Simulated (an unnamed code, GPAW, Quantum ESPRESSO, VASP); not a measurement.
**One structure in several programs: CaC2 (I4/mmm, 3 atoms in the cell)**

Self-consistent single point, at a second geometry (lattice scaled by 0.98). First geometry:

```
CaC2
1.0
   -1.93430     1.93430     3.20211
    1.93430    -1.93430     3.20211
    1.93430     1.93430    -3.20211
Ca C
1 2
Direct
  0.00000   0.00000   0.00000
  0.59789   0.59789   0.00000
  0.40211   0.40211   0.00000
```

Shared settings, as the unnamed code writes them: kpoints.mp_grid.grid = 12 12 12; scf.occupations.method = fixed. Potentials and cutoffs stand in the table.

```
code                                                                      model  ΔF from the first geometry (meV/atom)  pressure (GPa)  largest force (eV/Å)  gap on the mesh (eV)  cutoff
----------------  -------------------------------------------------------------  -------------------------------------  --------------  --------------------  --------------------  ------
VASP                               LDA (PZ), VASP's LDA PAW potentials (set 64)                                   -6.4            1.14                 2.074                 1.038  400 eV
unnamed                             LDA (PW92), default PAW files made with PBE                                   -9.4            1.22                 1.947                 1.053  420 eV
GPAW              LDA (Perdew-Wang 92), GPAW PAW datasets LDA (gpaw-data 1.0.1)                                   -7.0               –                 1.988                 1.060  950 eV
Quantum ESPRESSO            LDA (PZ), GBRV 1.5 ultrasoft (LDA) pseudopotentials                                   -7.7            1.68                 2.161                 1.062   40 Ry
```

For VASP (by 0.8 GPa) the energy change implies a higher mean pressure, against the two pressures, than for the other programs: a sign of finite-basis (Pulay) stress.

A dash marks a value that a program does not give, or that is left out as unsure.

Gaps are read on the mesh.

The spread over the programs that give each value: ΔF from the first geometry within 3.0 meV/atom; pressure within 0.54 GPa; largest force within 0.214 eV/Å; gap on the mesh within 0.024 eV.

The unnamed code's pressure is given at a fixed set of plane waves, as the other plane-wave codes print theirs; with its correction for the finite basis it is 1.52 GPa (the shift of 0.29 GPa shows how far the cutoff is from converged). The pressure of GPAW is left out: its cutoff lies under the one at which its stress was checked. The same LDA comes in different parametrisations, which differ slightly.

VASP's run is marked for a possible Pulay error in its stress at this cutoff; no cutoff test was made.

VASP ran the fixed occupations as a Gaussian smearing of 0.01 eV.

The starting cell comes from a database of computed structures (which also holds hypothetical and non-ambient phases and stackings), without a prior relaxation at this level. For this run, on top of that: lattice scaled by 0.98.

Left out of this page: ABINIT, CP2K, FLEUR and SIESTA (not drawn, or without a comparable value).

Keys are those of the unnamed code.
